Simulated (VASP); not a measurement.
VASP runs on Ca₃GeN (space group Pm-3m) share one base input (LDA (Ceperley-Alder, Perdew-Zunger), plane waves, VASP's LDA PAW potentials (set 64)) and change the settings named in each case.

**POSCAR**
```
Ca3GeN
1
    4.8041800000     0.0000000000     0.0000000000
    0.0000000000     4.8041800000     0.0000000000
    0.0000000000     0.0000000000     4.8041800000
Ca Ge N
3 1 1
Direct
  0.5000000000   0.0000000000   0.5000000000
  0.0000000000   0.5000000000   0.5000000000
  0.5000000000   0.5000000000   0.0000000000
  0.0000000000   0.0000000000   0.0000000000
  0.5000000000   0.5000000000   0.5000000000
```

**INCAR**
```
# general
SYSTEM  = Ca3GeN
PREC    = Accurate
ENCUT   = 400
LREAL   = .FALSE.
LASPH   = .TRUE.

# electronic loop
EDIFF   = 1E-6
NELM    = 100
ALGO    = Normal
LMAXMIX = 4

# smearing
ISMEAR  = -1
SIGMA   = 0.1

# ions
ISIF    = 2

# output
LWAVE   = .FALSE.
LCHARG  = .FALSE.
```

KPOINTS:
```
Automatic mesh
0
Gamma
7 7 7
0 0 0
```

POTCAR, in this order: Ca_sv Ge_d N (LDA.64 set). Program: vasp_std.

| change | E(σ→0) (eV/atom) | pressure (GPa) | −TS (eV) |
|---|---|---|---|
| base run | -5.0362 | -4.38 | -0.1164 |
| GGA = PS, POTCAR Ca_sv Ge_d N (PBE.64 set) | -4.7815 | -2.16 | -0.1149 |
| GGA_COMPAT = .FALSE., LNONCOLLINEAR = .TRUE., LSORBIT = .TRUE., MAGMOM = 0.0 0.0 0.0 0.0 0.0 0.0 0.0 0.0 0.0 0.0 0.0 0.0 0.0 0.0 0.0, program vasp_ncl | -5.0405 | -4.42 | -0.1158 |
| KPOINTS 6×6×6 Γ-centred mesh | -5.0369 | -4.40 | -0.1143 |
 Energies of different potentials or functionals have different zeros.  At 400 eV the pressure can carry a Pulay error.

Left out are runs that ran out of time, are held back, or changed the cell or the kind of run, fixed moments of cells without a moment, rows past the twelfth, gaps on odd meshes, pressures of charged cells and columns that move by less than the noise.

The structure comes from a computed database's Ca3GeN entry; how it stands against other phases isn't given here. The cell was not relaxed at this level.
